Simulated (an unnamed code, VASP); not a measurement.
**WS2 (armchair WS2 ribbon N=7 bare edges) in two plane-wave programs**

One calculation is typed for both programs; each brings its own data sets. How far apart do they land? Of the first pair: The structure shown is the start of the unnamed-code relaxation below; VASP solves that cell, so the two are compared at the walk's first step.

Program: the unnamed code. Level of theory: plane waves, with VASP 6.6.1 beside it; PBE. Results are calculated unless marked as measured.

## Step 1: Set-up

The cell holds 21 atoms: 7 W and 14 S. Cell: a = 16.540 Å, b = 10.140 Å, c = 5.508 Å, α = 90.0°, β = 90.0°, γ = 90.0°. Vacuum lies along a and b. The structure's axis is c.

## Step 2: unnamed code: relaxation, PBE

The unnamed code runs on its default PAW (the set named soft_2) files.

The two programs are compared at the cell with which this relaxation starts, whose forces are those of its first step.

File input.yaml:

```yaml
crystal:
  lattice:
    - [16.54, 0.0, 0.0]
    - [0.0, 10.14, 0.0]
    - [0.0, 0.0, 5.5079215681]
  atoms:
    - { symbol: W, position: [0.211608222, 0.5, 0.0], spin: 0.3 }
    - { symbol: W, position: [0.403869407, 0.5, 0.0] }
    - { symbol: W, position: [0.596130593, 0.5, 0.0] }
    - { symbol: W, position: [0.788391778, 0.5, 0.0], spin: 0.3 }
    - { symbol: S, position: [0.211608222, 0.654832347, 0.333333333] }
    - { symbol: S, position: [0.211608222, 0.345167653, 0.333333333] }
    - { symbol: S, position: [0.403869407, 0.654832347, 0.333333333] }
    - { symbol: S, position: [0.403869407, 0.345167653, 0.333333333] }
    - { symbol: S, position: [0.596130593, 0.654832347, 0.333333333] }
    - { symbol: S, position: [0.596130593, 0.345167653, 0.333333333] }
    - { symbol: S, position: [0.788391778, 0.654832347, 0.333333333] }
    - { symbol: S, position: [0.788391778, 0.345167653, 0.333333333] }
    - { symbol: W, position: [0.307738815, 0.5, 0.5] }
    - { symbol: W, position: [0.5, 0.5, 0.5] }
    - { symbol: W, position: [0.692261185, 0.5, 0.5] }
    - { symbol: S, position: [0.307738815, 0.654832347, 0.833333333] }
    - { symbol: S, position: [0.307738815, 0.345167653, 0.833333333] }
    - { symbol: S, position: [0.5, 0.654832347, 0.833333333] }
    - { symbol: S, position: [0.5, 0.345167653, 0.833333333] }
    - { symbol: S, position: [0.692261185, 0.654832347, 0.833333333] }
    - { symbol: S, position: [0.692261185, 0.345167653, 0.833333333] }
magnetization:
  spin_polarized: true
kpoints:
  mp_grid: { grid: [1, 1, 15] }
scf:
  occupations: { method: fermi_dirac, width: 0.05 }
hamiltonian:
  xc: pbe
relax:
  cell: { fix: [a, b, alpha, beta, gamma] }
  max_steps: 60
```

On the command line:

```console
$ dft run input.yaml --threads 4 --pin off --max-ram 16384MiB --backend cpu --events-out ev --progress --plain --runs-dir out
```

Numbers of over 12 decimals in the logs are rounded to 6 here.

The log of the run:

```text
Engine: dft, aarch64-unknown-linux-gnu
Pseudopotentials: kind: paw
Pseudopotential: W, paw, valence charge 14, recommended cutoff 420 eV (normal), W.paw
Pseudopotential: S, paw, valence charge 6, recommended cutoff 420 eV (normal), S.paw
Functional definition: PBE
  parameter kappa = 0.804
  parameter beta = 0.066725
  exchange = pbe_x(kappa = kappa, mu = beta*pi^2/3)
  correlation = pbe_c(beta = beta)
Crystal: 21 atoms, lattice volume = 923.764 Å³
Basis set: ecut = 420 eV, 18045 PW (Γ), exchange–correlation on 240×144×80 points (8 copies of the dense FFT grid, shifted against one another)
Bands: 113, of which v1, the nominal top of the filled ones, is band 91 counted from 1 (90 counted from 0)
Symmetry: 4 space group operations
Space group: Pmm2 (ITA 25), of the structure as read, at distance tolerance 9.7e-5 Å
Magnetic group: BNS 25.57 (UNI 155), of the structure as read, at distance tolerance 9.7e-5 Å
k-points: 8 of 15 (time reversal used)
Non-local potential: W, projectors of the file, l = 0: 3, l = 1: 2, l = 2: 2, l = 3: 1
Non-local potential: S, projectors of the file, l = 0: 2, l = 1: 2, l = 2: 2
PAW form: soft (Blöchl's): semilocal exchange-correlation on the pseudo side does not see the compensation charge
PAW one-centre angular grid: W, 590 points (default); XC on 64 Gauss nodes
PAW one-centre angular grid: S, 110 points (default); XC on 64 Gauss nodes
Initial density: superposition of atomic densities (neutral atoms: chi_scale 0, normalization atom)
Starting moments: Σ|m| = 0.6 μB on 2 of 21 sites
Initial wavefunctions: pseudopotential atomic-orbital guess
Functional: x = pbe(κ = 0.804, μ = 0.219515), c = pbe(β = 0.066725)
SCF iter   1: F=—  HF=-85335.685285 eV  |F-HF|=—  |Δ(HF+E_count)|=         —  Δρ=1.79e-2 (↑1.79e-2 ↓1.72e-2)  dr2=2.14e1  dr2_m=1.12e-2  M=0.028 μB ∫|m|=0.506 μB  β_m=0.30  ethr=3.10e-3  ⟨swp⟩=8.3  Hψ=8218  notcnv=0
Mixer restart at iter 1: flushing history
preconditioner: auto → Resta (q_TF=auto, 2.081 Å⁻¹)  ε∞=3.9  [insulator: Δε(μ)=0.253 eV  Ē_g=8.103 eV  σ=0.050 eV  W_gap=0.85  n_scr=142 (ndim 8)  ℏωp=13.7 eV  f_vac=0.495  D(μ)=0.60/eV (n_scr^D=0)  ε∞_Penn≈3.9  vacuum switching on, ρ_ref=4.8e-3 e/Å³]
spin=Collinear: Resta preconditioning applied to the charge; magnetization (m = ρ↑ − ρ↓) channel mixes plain (no charge-response kernel on spin).
SCF iter   2: F=—  HF=-85331.790477 eV  |F-HF|=—  |Δ(HF+E_count)|=    3.89e0  Δρ=1.04e-2 (↑1.04e-2 ↓1.04e-2)  dr2=6.10e0  dr2_m=5.05e-3  M=0.060 μB ∫|m|=0.484 μB  β_m=0.44  ethr=3.10e-3  ⟨swp⟩=3.0  Hψ=3138  notcnv=0  defer=142
SCF iter   3: F=—  HF=-85330.358426 eV  |F-HF|=—  |Δ(HF+E_count)|=    1.43e0  Δρ=4.34e-3 (↑4.13e-3 ↓4.34e-3)  dr2=7.17e-1  dr2_m=1.25e-3  M=0.111 μB ∫|m|=0.419 μB  β_m=0.60  ethr=3.10e-3  ⟨swp⟩=2.6  Hψ=2823  notcnv=0  defer=168
SCF iter   4: F=—  HF=-85330.479515 eV  |F-HF|=—  |Δ(HF+E_count)|=   1.21e-1  Δρ=1.76e-3 (↑1.76e-3 ↓1.66e-3)  dr2=2.77e-1  dr2_m=4.97e-4  M=0.081 μB ∫|m|=0.350 μB  β_m=0.55  ethr=3.94e-4  ⟨swp⟩=3.0  Hψ=3004  notcnv=0  defer=168
SCF iter   5: F=—  HF=-85330.460250 eV  |F-HF|=—  |Δ(HF+E_count)|=         —  Δρ=9.67e-4 (↑8.68e-4 ↓9.67e-4)  dr2=4.74e-2  dr2_m=1.22e-3  M=0.062 μB ∫|m|=0.239 μB  β_m=0.55  ethr=1.52e-4  ⟨swp⟩=2.4  Hψ=2687  notcnv=0  defer=166
SCF iter   6: F=—  HF=-85330.459845 eV  |F-HF|=—  |Δ(HF+E_count)|=   4.05e-4  Δρ=4.21e-4 (↑4.21e-4 ↓3.71e-4)  dr2=8.36e-3  dr2_m=4.70e-4  M=0.049 μB ∫|m|=0.194 μB  β_m=0.59  ethr=2.60e-5  ⟨swp⟩=2.0  Hψ=2677  notcnv=0  defer=166
SCF iter   7: F=—  HF=-85330.461019 eV  |F-HF|=—  |Δ(HF+E_count)|=   1.17e-3  Δρ=3.00e-4 (↑2.62e-4 ↓3.00e-4)  dr2=4.30e-3  dr2_m=2.44e-4  M=0.043 μB ∫|m|=0.164 μB  β_m=0.64  ethr=4.59e-6  ⟨swp⟩=2.1  Hψ=2748  notcnv=0  defer=164
SCF iter   8: F=—  HF=-85330.461389 eV  |F-HF|=—  |Δ(HF+E_count)|=   3.71e-4  Δρ=1.30e-4 (↑1.30e-4 ↓1.07e-4)  dr2=5.22e-4  dr2_m=6.96e-5  M=0.032 μB ∫|m|=0.116 μB  β_m=0.66  ethr=2.36e-6  ⟨swp⟩=2.5  Hψ=2478  notcnv=0  defer=148
SCF iter   9: F=—  HF=-85330.461525 eV  |F-HF|=—  |Δ(HF+E_count)|=   1.36e-4  Δρ=1.02e-4 (↑1.02e-4 ↓8.01e-5)  dr2=4.08e-4  dr2_m=3.80e-5  M=0.026 μB ∫|m|=0.092 μB  β_m=0.59  ethr=2.87e-7  ⟨swp⟩=2.0  Hψ=2682  notcnv=0  defer=148
[...]
SCF iter  11: F=—  HF=-85330.461612 eV  |F-HF|=—  |Δ(HF+E_count)|=   6.83e-5  Δρ=4.49e-5 (↑3.65e-5 ↓4.49e-5)  dr2=5.36e-5  dr2_m=1.18e-5  M=0.015 μB ∫|m|=0.054 μB  β_m=0.80  ethr=7.22e-9  ⟨swp⟩=3.0  Hψ=3858  notcnv=0  defer=148
SCF iter  12: F=—  HF=-85330.461643 eV  |F-HF|=—  |Δ(HF+E_count)|=   3.09e-5  Δρ=4.04e-5 (↑4.04e-5 ↓2.03e-5)  dr2=6.19e-5  dr2_m=5.48e-6  M=0.011 μB ∫|m|=0.037 μB  β_m=0.70  ethr=7.22e-9  ⟨swp⟩=3.0  Hψ=3473  notcnv=0  defer=148
[...]
relax step   7: F+E_penalty+E_count = -85331.71238166 eV  Δ(F+E_penalty+E_count) = -1.262e-4 eV  max|allowed force component| = 2.106e-3 eV/Å  Δτ_max = 0.0020 Å  P = +0.014 GPa  Ω = 916.813 Å³  energy of the carried Pulay correction = +4.569e-4 eV  fix = [a, b, alpha, beta, gamma]  reactions: a -0.002, b +0.044 GPa  (8 SCF iters, dr2 threshold 2.35e-8 eV, accepted)
Initial wavefunctions: pseudopotential atomic-orbital guess (no wavefunctions were taken with the density)
[...]
SCF iter   7: F=-85331.711927 eV  HF=-85331.711927 eV  |F-HF|=4.37e-11  |Δ(HF+E_count)|=  8.73e-11  Δρ=2.45e-8 (↑2.45e-8 ↓2.24e-8)  dr2=4.02e-11  dr2_m=4.06e-14  M=-0.000 μB ∫|m|=0.000 μB  ethr=1.00e-12  ⟨swp⟩=3.0  Hψ=5962  notcnv=0
the starting moments were not kept: the SCF closed with an absolute magnetisation of 1.4e-6 μB, where they sum to 0.6 μB in size (2 sites). That is at most 0.1 of that sum. Measured as dr2_m measures the in/out step, that magnetisation stands 7.4e-14 eV from none, at or under the dr2_threshold of 2.1e-10 eV: it is no larger than a step whose dr2_m would equal this threshold.
SCF 8 converged in 7 iterations: F = -85331.711927 eV  dr2 = 4.02e-11
relax step   8: F+E_penalty+E_count = -85331.71192735 eV  Δ(F+E_penalty+E_count) = +4.543e-4 eV  max|allowed force component| = 2.122e-3 eV/Å  Δτ_max = 0.0000 Å  P = +0.014 GPa  Ω = 916.813 Å³  fix = [a, b, alpha, beta, gamma]  reactions: a -0.001, b +0.044 GPa  stress off target by 1.57e-3 GPa on what of the cell is left free  SCF on the basis re-selected at this cell (its energy is not comparable with the rows above)  (7 SCF iters)
basis re-selected at this cell: Δ(F+E_penalty+E_count) = +4.543e-4 eV, ΔP = +0.000 GPa vs the last step (what re-selecting the basis moved, of the pressure what is left beyond the Pulay correction that the steps carried, after the strain that the cell walked since its last selection, with what the two solves' SCF thresholds leave and, on support functions, any second-order correction that the steps lacked; it is no m [...]
SCF converged after 7 iterations
Magnetization: -0.0000 μB (91.0000 up, 91.0000 down)
Absolute magnetization: 0.0000 μB (∫|ρ↑−ρ↓|, with the PAW one-centre terms)
Spin contamination: 0.0000 ħ² per cell (⟨S²⟩ above its minimum at these occupations)
Per-site moments (μB) at R_I (Å): [(-1.5723638317474404e-7, 0.942224), (3.645467862755062e-8, 0.995939), (3.645467862755059e-8, 0.995939), (-1.572363831747438e-7, 0.942224), (2.3212355478396308e-8, 0.942224), (2.3212355494233213e-8, 0.942224), (-6.551270584219825e-9, 0.998386), (-6.5512705737259095e-9, 0.998386), (-6.5512705842198536e-9, 0.998386), (-6.551270573725911e-9, 0.998386), (2.3212355478396354e-8, 0.942224), [...]
Free energy (F): -85331.711927 eV
Harris-Foulkes:  -85331.711927 eV  (|F-HF|=4.37e-11)
Internal energy: -85331.704661 eV  (E = F + TS)
E sigma→0 (E₀):  -85331.708294 eV
Entropy (-TS):   -0.007267 eV (-0.346 meV/atom)
Fermi energy:    1.722862 eV
--- Per-component energies (eV) ---
  E_band       = -3074.530366
  E_kinetic    = 4644.372688
  E_local      = -49088.603564  (includes V_loc(G=0)·N_el)
  E_nonlocal   = 404.395106
  E_hartree    = 22399.345093
  E_xc         = -3222.769469
  E_vxc        = -2888.102624  (∫ρ·V_xc dr)
  E_paw        = -68341.779195  (= ΣΔE_a)
  E_vpaw       = -945.282036  (= ΣTr[D̂ρ^β])
  E_aug_tail   = -0.000405  (compensation charges beyond the density's cutoff)
  E_ewald      = 7873.335085
  E_smearing   = -0.007267  (= −TS)
  E_closure    = 0.000000  (closes the sum)
  Σ components = -85331.711927   (vs F -85331.711927, Δ=0.00e0)
--- Forces (eV/Å), atoms counted from 1 ---
  atom   1  W     -0.00212226     0.00000000     0.00026330
  atom   2  W     -0.00208339     0.00000000    -0.00120547
  atom   3  W      0.00208339     0.00000000    -0.00120547
  atom   4  W      0.00212226     0.00000000     0.00026330
  atom   5  S      0.00006734     0.00079052    -0.00026741
  atom   6  S      0.00006734    -0.00079052    -0.00026741
  atom   7  S      0.00126284     0.00051306     0.00078080
  atom   8  S      0.00126284    -0.00051306     0.00078080
  atom   9  S     -0.00126284     0.00051306     0.00078080
  atom  10  S     -0.00126284    -0.00051306     0.00078080
  atom  11  S     -0.00006734     0.00079052    -0.00026741
  atom  12  S     -0.00006734    -0.00079052    -0.00026741
  atom  13  W     -0.00044029     0.00000000    -0.00022671
  atom  14  W      0.00000000     0.00000000     0.00181663
  atom  15  W      0.00044029     0.00000000    -0.00022671
  atom  16  S      0.00064976    -0.00033473     0.00011026
  atom  17  S      0.00064976     0.00033473     0.00011026
  atom  18  S      0.00000000     0.00096610    -0.00098763
  atom  19  S      0.00000000    -0.00096610    -0.00098763
  atom  20  S     -0.00064976    -0.00033473     0.00011026
  atom  21  S     -0.00064976     0.00033473     0.00011026
  max |Σ_I F_I| component: 1.79e-6 eV/Å
--- Stress (GPa, compression-positive) ---
       -0.001450       0.000000       0.000000
        0.000000       0.044349       0.000000
        0.000000       0.000000      -0.001571
  P = ⅓ Tr σ = 0.0138 GPa (0.138 kbar)
--- Relaxed structure (7 steps of the walk, 7 accepted, 1 SCFs on fresh bases) ---
  F+E_penalty+E_count = -85331.71192735 eV   max|allowed force component| = 2.122e-3 eV/Å   (the final SCF, on the basis selected at the relaxed cell)
  cell:  # Å, volume = 916.8131 Å³
    - [16.54, 0.0, 0.0]
    - [0.0, 10.14, 0.0]
    - [0.0, 0.0, 5.466475]
  atoms:
    - { symbol: W, position: [0.226618, 0.5, 0.030961] }
    - { symbol: W, position: [0.402836, 0.5, -0.00730448] }
    - { symbol: W, position: [0.597164, 0.5, -0.00730448] }
    - { symbol: W, position: [0.773382, 0.5, 0.030961] }
    - { symbol: S, position: [0.204575, 0.656789, 0.323481] }
    - { symbol: S, position: [0.204575, 0.343211, 0.323481] }
    - { symbol: S, position: [0.401507, 0.651844, 0.334288] }
    - { symbol: S, position: [0.401507, 0.348156, 0.334288] }
    - { symbol: S, position: [0.598493, 0.651844, 0.334288] }
    - { symbol: S, position: [0.598493, 0.348156, 0.334288] }
    - { symbol: S, position: [0.795425, 0.656789, 0.323481] }
    - { symbol: S, position: [0.795425, 0.343211, 0.323481] }
    - { symbol: W, position: [0.301284, 0.5, 0.510238] }
    - { symbol: W, position: [0.5, 0.5, 0.501745] }
    - { symbol: W, position: [0.698716, 0.5, 0.510238] }
    - { symbol: S, position: [0.308556, 0.661581, 0.824459] }
    - { symbol: S, position: [0.308556, 0.338419, 0.824459] }
    - { symbol: S, position: [0.5, 0.655776, 0.834110] }
    - { symbol: S, position: [0.5, 0.344224, 0.834110] }
    - { symbol: S, position: [0.691444, 0.661581, 0.824459] }
    - { symbol: S, position: [0.691444, 0.338419, 0.824459] }
```

Wall time 9.5 min (4 threads of Arm Neoverse V1, shared host); peak memory 2.8 GiB.

[end of part 1 of 3]

[Lines on the potential files, build, host, timing and source positions are cut from VASP's logs without a mark.]

[Logs are printed without paths, hosts, clocks, repeated set-up lines and the standing remarks that a program may print on its own settings, such as how far it seeks lower states.]

[Hosts, paths, dates, database ids (printed as entryN), source tags and the programs' standing remarks are cut or masked in the printed files.]

[VASP runs that did not converge can be left out without a line of their own.]
